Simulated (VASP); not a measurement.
Computed with PBE GGA, VASP's PBE PAW potentials (set 64) (plane waves; VASP 6.6.1).

VASP input:

INCAR:
```
SYSTEM = Mo37 less a layer
PREC = Normal; ENCUT = 400; LREAL = Auto
LASPH = .TRUE.; ISYM = 0
EDIFF = 1E-5; NELM = 100; NELMIN = 4
ALGO = Fast; LMAXMIX = 4
ISMEAR = 1; SIGMA = 0.1
GGA = PE
IBRION = 2; NSW = 60; ISIF = 2
EDIFFG = -0.03
LWAVE = .FALSE.; LCHARG = .FALSE.
```

KPOINTS:
```
Automatic mesh
0
Monkhorst-Pack
2 2 1
0 0 0
```

**POSCAR**
```
Mo37 less a layer
1
    9.4542504652     0.0000000000    -0.0000000000
    4.7271252326     6.6851645328    -0.0000000000
    0.0000000000    -0.0000000000    20.6914615183
Mo
28
Direct
  0.0000000000   0.0000000000   0.4461520000
  0.3333330000   0.0000000000   0.4461520000
  0.6666670000   0.0000000000   0.4461520000
  0.0000000000   0.3333330000   0.4461520000
  0.3333330000   0.3333330000   0.4461520000
  0.6666670000   0.3333330000   0.4461520000
  0.0000000000   0.6666670000   0.4461520000
  0.3333330000   0.6666670000   0.4461520000
  0.6666670000   0.6666670000   0.4461520000
 -0.1666670000   0.3333330000   0.5538480000
  0.1666670000   0.3333330000   0.5538480000
  0.5000000000   0.3333330000   0.5538480000
 -0.1666670000   0.6666670000   0.5538480000
  0.1666670000   0.6666670000   0.5538480000
  0.5000000000   0.6666670000   0.5538480000
 -0.1666670000   1.0000000000   0.5538480000
  0.1666670000   1.0000000000   0.5538480000
  0.5000000000   1.0000000000   0.5538480000
  0.0000000000   0.0000000000   0.6615440000
  0.3333330000   0.0000000000   0.6615440000
  0.6666670000   0.0000000000   0.6615440000
  0.0000000000   0.3333330000   0.6615440000
  0.3333330000   0.3333330000   0.6615440000
  0.6666670000   0.3333330000   0.6615440000
  0.0000000000   0.6666670000   0.6615440000
  0.3333330000   0.6666670000   0.6615440000
  0.6666670000   0.6666670000   0.6615440000
  0.4583330000   0.7500000000   0.7538750000
```

POTCAR, in this order: Mo (PBE.64 set). Program: vasp_std.

What VASP printed:

File OSZICAR:
```
...
  17 F= -.28313236E+03 E0= -.28313017E+03  d E =-.473337E-02
       N       E                     dE             d eps       ncg     rms          rms(c)
DAV:   1    -0.283132340739E+03    0.20839E-04   -0.59973E-01   824   0.204E+00    0.116E-01
RMM:   2    -0.283132740575E+03   -0.39984E-03   -0.59475E-03   949   0.183E-01    0.885E-02
RMM:   3    -0.283132933282E+03   -0.19271E-03   -0.29270E-03  1157   0.862E-02    0.609E-02
RMM:   4    -0.283133004718E+03   -0.71436E-04   -0.10807E-03  1031   0.555E-02    0.452E-02
RMM:   5    -0.283132955923E+03    0.48794E-04   -0.43820E-04  1069   0.352E-02    0.262E-02
RMM:   6    -0.283132941175E+03    0.14749E-04   -0.91472E-05   773   0.196E-02    0.107E-02
RMM:   7    -0.283132943240E+03   -0.20650E-05   -0.27615E-05   490   0.113E-02
  18 F= -.28313294E+03 E0= -.28313067E+03  d E =-.531289E-02
       N       E                     dE             d eps       ncg     rms          rms(c)
DAV:   1    -0.283134251399E+03   -0.13102E-02   -0.16204E+00   800   0.344E+00    0.199E-01
RMM:   2    -0.283135124932E+03   -0.87353E-03   -0.14374E-02   901   0.309E-01    0.163E-01
RMM:   3    -0.283135572363E+03   -0.44743E-03   -0.80153E-03  1144   0.143E-01    0.119E-01
RMM:   4    -0.283135641529E+03   -0.69166E-04   -0.36396E-03  1046   0.982E-02    0.101E-01
RMM:   5    -0.283135336842E+03    0.30469E-03   -0.10192E-03   941   0.705E-02    0.305E-02
RMM:   6    -0.283135364701E+03   -0.27859E-04   -0.46562E-04  1140   0.347E-02    0.201E-02
RMM:   7    -0.283135362434E+03    0.22668E-05   -0.73871E-05   697   0.174E-02
  19 F= -.28313536E+03 E0= -.28313298E+03  d E =-.241919E-02
       N       E                     dE             d eps       ncg     rms          rms(c)
DAV:   1    -0.283135472414E+03   -0.10771E-03   -0.82203E-02   928   0.774E-01    0.458E-02
RMM:   2    -0.283135525757E+03   -0.53343E-04   -0.83356E-04   915   0.733E-02    0.388E-02
RMM:   3    -0.283135549140E+03   -0.23383E-04   -0.45304E-04  1096   0.341E-02    0.266E-02
RMM:   4    -0.283135559232E+03   -0.10092E-04   -0.19664E-04   960   0.224E-02    0.244E-02
RMM:   5    -0.283135542068E+03    0.17164E-04   -0.52418E-05   628   0.161E-02    0.750E-03
RMM:   6    -0.283135542532E+03   -0.46374E-06   -0.13519E-05   460   0.879E-03
  20 F= -.28313554E+03 E0= -.28313313E+03  d E =-.259929E-02
       N       E                     dE             d eps       ncg     rms          rms(c)
DAV:   1    -0.283135256149E+03    0.28592E-03   -0.32798E-01   832   0.155E+00    0.890E-02
RMM:   2    -0.283135446646E+03   -0.19050E-03   -0.29717E-03   906   0.139E-01    0.723E-02
RMM:   3    -0.283135554315E+03   -0.10767E-03   -0.17131E-03  1165   0.648E-02    0.538E-02
RMM:   4    -0.283135559988E+03   -0.56729E-05   -0.72178E-04  1025   0.444E-02    0.446E-02
RMM:   5    -0.283135502854E+03    0.57134E-04   -0.20142E-04   941   0.314E-02    0.135E-02
RMM:   6    -0.283135506413E+03   -0.35591E-05   -0.69425E-05   665   0.153E-02
  21 F= -.28313551E+03 E0= -.28313303E+03  d E =-.256317E-02
       N       E                     dE             d eps       ncg     rms          rms(c)
DAV:   1    -0.283135522786E+03   -0.19932E-04   -0.14855E-01   832   0.104E+00    0.603E-02
RMM:   2    -0.283135588310E+03   -0.65524E-04   -0.12345E-03   887   0.928E-02    0.506E-02
RMM:   3    -0.283135611300E+03   -0.22990E-04   -0.62446E-04  1118   0.419E-02    0.351E-02
RMM:   4    -0.283135623788E+03   -0.12487E-04   -0.32515E-04  1013   0.292E-02    0.313E-02
RMM:   5    -0.283135590944E+03    0.32844E-04   -0.86857E-05   798   0.212E-02    0.901E-03
RMM:   6    -0.283135591511E+03   -0.56751E-06   -0.23022E-05   480   0.109E-02
  22 F= -.28313559E+03 E0= -.28313316E+03  d E =-.264827E-02
       N       E                     dE             d eps       ncg     rms          rms(c)
DAV:   1    -0.283136214422E+03   -0.62348E-03   -0.84213E-01   800   0.249E+00    0.137E-01
RMM:   2    -0.283136526343E+03   -0.31192E-03   -0.72344E-03   879   0.229E-01    0.122E-01
RMM:   3    -0.283136624740E+03   -0.98397E-04   -0.34543E-03  1124   0.996E-02    0.752E-02
RMM:   4    -0.283136795876E+03   -0.17114E-03   -0.19257E-03  1109   0.667E-02    0.782E-02
RMM:   5    -0.283136558486E+03    0.23739E-03   -0.50683E-04   892   0.478E-02    0.218E-02
RMM:   6    -0.283136571689E+03   -0.13203E-04   -0.27681E-04   998   0.259E-02    0.115E-02
RMM:   7    -0.283136572164E+03   -0.47459E-06   -0.35412E-05   541   0.126E-02
  23 F= -.28313657E+03 E0= -.28313413E+03  d E =-.980652E-03
       N       E                     dE             d eps       ncg     rms          rms(c)
DAV:   1    -0.283136580732E+03   -0.90432E-05   -0.33799E-03   960   0.157E-01    0.979E-03
RMM:   2    -0.283136583810E+03   -0.30781E-05   -0.44061E-05   582   0.172E-02    0.884E-03
RMM:   3    -0.283136584136E+03   -0.32601E-06   -0.12891E-05   458   0.832E-03    0.548E-03
RMM:   4    -0.283136584612E+03   -0.47618E-06   -0.83071E-06   458   0.624E-03
  24 F= -.28313658E+03 E0= -.28313415E+03  d E =-.993101E-03
       N       E                     dE             d eps       ncg     rms          rms(c)
DAV:   1    -0.283136580951E+03    0.31854E-05   -0.13386E-02   848   0.314E-01    0.176E-02
RMM:   2    -0.283136590175E+03   -0.92246E-05   -0.16507E-04   922   0.310E-02    0.165E-02
RMM:   3    -0.283136590722E+03   -0.54611E-06   -0.53702E-05   616   0.141E-02    0.958E-03
RMM:   4    -0.283136593091E+03   -0.23696E-05   -0.23442E-05   487   0.990E-03
  25 F= -.28313659E+03 E0= -.28313416E+03  d E =-.100158E-02
       N       E                     dE             d eps       ncg     rms          rms(c)
DAV:   1    -0.283136591194E+03   -0.47226E-06   -0.49587E-03   832   0.192E-01    0.998E-03
RMM:   2    -0.283136592177E+03   -0.98332E-06   -0.26689E-05   476   0.165E-02    0.825E-03
RMM:   3    -0.283136591714E+03    0.46273E-06   -0.60655E-06   452   0.694E-03    0.526E-03
RMM:   4    -0.283136592127E+03   -0.41238E-06   -0.48714E-06   452   0.507E-03
  26 F= -.28313659E+03 E0= -.28313415E+03  d E =-.100062E-02
       N       E                     dE             d eps       ncg     rms          rms(c)
DAV:   1    -0.283136593506E+03   -0.17917E-05   -0.12426E-03   892   0.958E-02    0.524E-03
RMM:   2    -0.283136593524E+03   -0.18304E-07   -0.71334E-06   453   0.862E-03    0.453E-03
RMM:   3    -0.283136593464E+03    0.59918E-07   -0.17779E-06   429   0.371E-03    0.274E-03
RMM:   4    -0.283136593525E+03   -0.60760E-07   -0.11511E-06   286   0.281E-03
  27 F= -.28313659E+03 E0= -.28313416E+03  d E =-.100201E-02
       N       E                     dE             d eps       ncg     rms          rms(c)
DAV:   1    -0.283136618792E+03   -0.25328E-04   -0.18764E-01   816   0.118E+00    0.836E-02
RMM:   2    -0.283136728657E+03   -0.10986E-03   -0.18039E-03   903   0.109E-01    0.660E-02
RMM:   3    -0.283136793207E+03   -0.64550E-04   -0.97032E-04  1140   0.510E-02    0.517E-02
RMM:   4    -0.283136791287E+03    0.19200E-05   -0.60305E-04  1024   0.394E-02    0.392E-02
RMM:   5    -0.283136744248E+03    0.47039E-04   -0.13640E-04   874   0.268E-02    0.121E-02
RMM:   6    -0.283136746312E+03   -0.20636E-05   -0.62089E-05   650   0.137E-02
  28 F= -.28313675E+03 E0= -.28313425E+03  d E =-.152787E-03
       N       E                     dE             d eps       ncg     rms          rms(c)
DAV:   1    -0.283136760265E+03   -0.16017E-04   -0.16822E-02   832   0.353E-01    0.263E-02
RMM:   2    -0.283136765790E+03   -0.55247E-05   -0.16031E-04   879   0.330E-02    0.220E-02
RMM:   3    -0.283136764639E+03    0.11511E-05   -0.42835E-05   561   0.146E-02    0.152E-02
RMM:   4    -0.283136765527E+03   -0.88870E-06   -0.38527E-05   544   0.116E-02
  29 F= -.28313677E+03 E0= -.28313428E+03  d E =-.172002E-03
```

OUTCAR:
```
------------------------ aborting loop because EDIFF is reached ----------------------------------------
  FORCE on cell =-STRESS in cart. coord.  units (eV):
  Direction    XX          YY          ZZ          XY          YZ          ZX
  --------------------------------------------------------------------------------------
  Total      -24.5471774    -23.4166278     -0.1258055     -0.0063541     -0.0395056     -0.0089173
  in kB      -30.0733475    -28.6882835     -0.1541275     -0.0077845     -0.0483993     -0.0109249
  external PRESSURE =     -19.6385861 kB  Pullay stress =       0.0000000 kB
  volume of cell :     1307.77
      direct lattice vectors                 reciprocal lattice vectors
     9.454250465  0.000000000  0.000000000     0.105772531 -0.074792475  0.000000000
     4.727125233  6.685164533  0.000000000     0.000000000  0.149584950  0.000000000
     0.000000000  0.000000000 20.691461518     0.000000000  0.000000000  0.048329114
 POSITION                                       TOTAL-FORCE (eV/Angst)
 -----------------------------------------------------------------------------------
      9.45824      0.04257      9.30544        -0.003195      0.007501      0.003969
      3.15127      0.02994      9.31399         0.001166     -0.000309     -0.006905
      6.29888      0.04233      9.30547         0.002921      0.005080      0.002770
     11.02717      2.22471      9.30750        -0.003043     -0.001225     -0.000196
      4.73092      2.22486      9.30763         0.000092     -0.002984     -0.003542
      7.87916      2.23779      9.31340        -0.001535      0.002288      0.008836
     12.60492      4.47676      9.36603         0.000736      0.002826      0.006064
      6.30659      4.47720      9.33508        -0.001038     -0.002708     -0.001345
      9.45013      4.47623      9.33527         0.004564     -0.002330     -0.001477
      9.46552      2.24066     11.44441        -0.001178      0.002738     -0.001541
      3.15244      2.23408     11.47484         0.001305      0.001848      0.004801
      6.29328      2.23999     11.44311        -0.000143      0.005327     -0.003379
     11.06004      4.47666     11.45490         0.000428      0.003651      0.005843
      4.69702      4.47742     11.45449        -0.000718     -0.000979      0.007238
      7.87858      4.47666     11.40454         0.001617      0.001159     -0.006953
      7.87853      0.03448     11.47396        -0.000273     -0.000112     -0.003524
      1.56470      0.02845     11.44463        -0.000076     -0.003795     -0.003520
      4.73748      0.02772     11.44388        -0.000235     -0.004819     -0.004238
      9.44971      0.09003     13.61696        -0.000131     -0.006885      0.010158
      7.87705      6.66141     13.71399         0.000524     -0.001222     -0.002785
      6.30788      0.08980     13.61639        -0.000071     -0.004266      0.009332
      1.57972      2.17888     13.61929        -0.001217     -0.001732     -0.008383
      4.72370      2.17776     13.61841         0.004147     -0.002823     -0.004309
      7.87917      2.29351     13.71497         0.000841     -0.005956     -0.003814
     12.60561      4.47543     13.56154        -0.002660      0.005448     -0.001834
      6.30373      4.47736     13.61546        -0.004933     -0.000171     -0.006764
      9.45116      4.47736     13.61623         0.003155      0.001673     -0.008327
      7.87807      4.47548     15.39494        -0.001051      0.002775      0.013828
 -----------------------------------------------------------------------------------
    total drift:                                0.033563      0.045569     -0.043788
  FREE ENERGIE OF THE ION-ELECTRON SYSTEM (eV)
  ---------------------------------------------------
  free  energy   TOTEN  =      -283.1367655273 eV

  energy  without entropy=     -283.1292996859  energy(sigma->0) =     -283.13427691

 reached required accuracy - stopping structural energy minimisation
```
(Selected blocks of OUTCAR.)

File CONTCAR:
```
Mo37 less a layer
   1.00000000000000
     9.4542504651999995    0.0000000000000000    0.0000000000000000
     4.7271252325999997    6.6851645328000000    0.0000000000000000
     0.0000000000000000    0.0000000000000000   20.6914615182999988
  Mo
    28
Direct
     0.9972385131546350    0.0063675225194886    0.4497235261301670
     0.3310785202375159    0.0044792893812034    0.4501366503943005
     0.6630830861834376    0.0063314414842728    0.4497251273715149
     0.9999799079143786    0.3327836075607145    0.4498232838265692
     0.3339986042235091    0.3328061806262256    0.4498296332421647
     0.6660291013485183    0.3347394189346549    0.4501085298038660
     0.9984260363947084    0.6696555471695383    0.4526518740085254
     0.3322024206521216    0.6697224702514625    0.4511562720863967
     0.6647750972651855    0.6695772439949966    0.4511651471142213
     0.8336074193290465    0.3351689346427926    0.5530979638763095
     0.1663491391695434    0.3341850103886018    0.5545688798036063
     0.4981218387492650    0.3350686950073640    0.5530355888446615
     0.8350278794594937    0.6696410582415820    0.5536052752536184
     0.1619381838207202    0.6697547500511135    0.5535851779202884
     0.4985168369679153    0.6696414602869989    0.5511714913334812
     0.8307531716857391    0.0051578614668427    0.5545263032388213
     0.1633746866734981    0.0042558234086492    0.5531086525445958
     0.4990222023624744    0.0041464188028783    0.5530725516452054
     0.9927869466804903    0.0134665639754013    0.6580954126836213
     0.3349524420083425    0.9964466246340548    0.6627847528879807
     0.6604839806447508    0.0134320848075422    0.6580680847107649
     0.0041275744454871    0.3259272125725419    0.6582082069517075
     0.3367581977222712    0.3257597651616057    0.6581657616059894
     0.6618628114260600    0.3430741682252133    0.6628321382190456
     0.9985991388558235    0.6694563136199321    0.6554171807559297
     0.3318881647679084    0.6697456842446760    0.6580229953544428
     0.6648001438135787    0.6697449901696571    0.6580605608806399
     0.4985509540435854    0.6694638583699959    0.7440239775115595
```

The cell holds a wide vacuum, so values per volume refer to the whole cell.

The cell is a thin slab with vacuum, built from Mo (bcc): three layers with a Mo adatom on the close-packed face, which starts off-centre and relaxes into a hollow site.
